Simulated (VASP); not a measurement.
Here is the system:

```
CELL_PARAMETERS angstrom
      4.86161     0.00000     0.00000
      0.00000     4.86161     0.00000
      0.00000     0.00000     3.30031
ATOMIC_POSITIONS crystal
  Mn 0.00000 0.00000 0.00000
  Mn 0.50000 0.50000 0.50000
  F  0.30411 0.30411 0.00000
  F  0.80411 0.19589 0.50000
  F  0.19589 0.80411 0.50000
  F  0.69589 0.69589 0.00000
```
Starting moments (μB, in the order of the record's atoms Mn Mn F F F F): 4.6 -4.6 0.0 0.0 0.0 0.0.

Level of theory: r2SCAN meta-GGA, VASP's PBE PAW potentials (set 64) (plane waves; VASP). Numerical set-up: 520 eV cut-off, 6×6×9 Γ-centred mesh, Gaussian smearing of 0.010 eV, potentials Mn_pv F.

Problem. Give the direction-averaged independent-particle dielectric function (no local fields, no excitons; fine structure carries the noise of the k-mesh).

Solution. 
```
ħω (eV)    ε₁    ε₂
-------  ----  ----
0.00     2.42  0.00
0.30     2.42  0.00
0.70     2.43  0.00
1.00     2.44  0.00
1.40     2.45  0.00
1.70     2.47  0.00
2.10     2.50  0.00
2.40     2.53  0.00
2.80     2.58  0.00
3.10     2.64  0.00
3.50     2.75  0.05
3.90     2.93  0.09
4.20     3.06  0.43
4.60     2.67  0.96
4.90     2.57  0.64
5.30     2.73  0.41
5.60     2.62  0.99
6.00     2.27  0.68
6.30     2.35  0.41
6.70     2.64  0.45
7.00     2.64  0.60
7.40     2.86  0.24
7.80     3.04  0.96
8.10     3.15  0.67
8.50     3.47  1.60
8.80     2.85  2.01
9.20     2.51  1.87
9.50     2.59  1.54
9.90     2.17  2.14
10.20    1.99  2.29
10.60    1.51  2.18
11.00    1.06  1.98
```
ε₂ peaks at 4.5 eV (height 1.2), 5.7 eV (height 1.2), 8.7 eV (height 2.2), 9.6 eV (height 2.3), 10.5 eV (height 2.4); ε₁(0) averages 2.42, so the electronic refractive index below the gap tends to √2.42 = 1.56.

The compound is MnF2 in the rutile structure. It was relaxed first.
